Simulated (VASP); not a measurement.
Input of a VASP 6.6.1 run:

File POSCAR:

```
TaMoSeS3
1.0
    3.2356011325      0.0000000000      0.0000000000
   -1.6178005663      2.8021127773      0.0000000000
    0.0000000000      0.0000000000     24.5200000000
S Ta Mo Se
3 1 1 1
Direct
    0.6666666667      0.3333333333      0.3157666607
    0.6666666667      0.3333333333      0.4443318284
    0.0000000000      0.0000000000      0.5534776713
    0.3333333333      0.6666666667      0.3803559441
    0.3333333333      0.6666666667      0.6147975939
    0.0000000000      0.0000000000      0.6835215252
```

The input INCAR.step1:

```
PREC = Accurate
ENCUT = 520
EDIFF = 1E-5
ISMEAR = 0
SIGMA = 0.04
LREAL = False
LASPH = True
NELM = 100
ALGO = Normal
ISIF = 2
LWAVE = True
LCHARG = False
LDIPOL = True
IDIPOL = 3
DIPOL = 0.5 0.5 0.499
NBANDS = 34
GGA = PE
```

Contents of INCAR.step2:

```
PREC = Accurate
ENCUT = 520
EDIFF = 1E-6
ISMEAR = 0
SIGMA = 0.04
LREAL = False
LASPH = True
NELM = 100
ALGO = Normal
ISIF = 2
LWAVE = False
LCHARG = False
LDIPOL = True
IDIPOL = 3
DIPOL = 0.5 0.5 0.499
GGA = PE
LHFCALC = True
HFSCREEN = 0.2079
PRECFOCK = Fast
NBANDS = 34
ISTART = 1
```

KPOINTS

```
Automatic mesh
0
Gamma
  6 6 1
```

Potentials or basis: VASP PAW PBE potentials, release 64 (S, Ta_pv, Mo_sv, Se).

Launch:

```sh
$ cat potpaw_PBE.64/S/POTCAR potpaw_PBE.64/Ta_pv/POTCAR potpaw_PBE.64/Mo_sv/POTCAR potpaw_PBE.64/Se/POTCAR > POTCAR
$ cp INCAR.step1 INCAR
$ mpirun -np 1 vasp_std > vasp.out
$ cp INCAR.step2 INCAR
$ mpirun -np 1 vasp_std > vasp.out
```

Task: Estimate the largest force.

Result: 0.274 eV/Å.

Task: Estimate the band gap on the k mesh.

Result: None (metal or under the smearing width).

Forces in eV/Å, atoms in the order of the input:
```
S    0.000  0.000  0.010
S    0.000  0.000 -0.241
S    0.000  0.000  0.274
Ta   0.000  0.000 -0.074
Mo   0.000  0.000  0.157
Se   0.000  0.000 -0.126
```

Caveat: the k mesh is coarse (spacing up to 0.37 Å⁻¹), so the values aren't converged, least of all with exact exchange; the PAW data sets were made with another functional, which shifts forces and pressure a little. The run has no spin-orbit coupling, so splittings on Ta are missing.

Time and hardware: the HSE06 single point behind this (6 atoms in its input) took 39 min of wall time on one MPI rank of Intel Xeon 6975P-C (Granite Rapids). The host was shared with other jobs, which can slow a run.
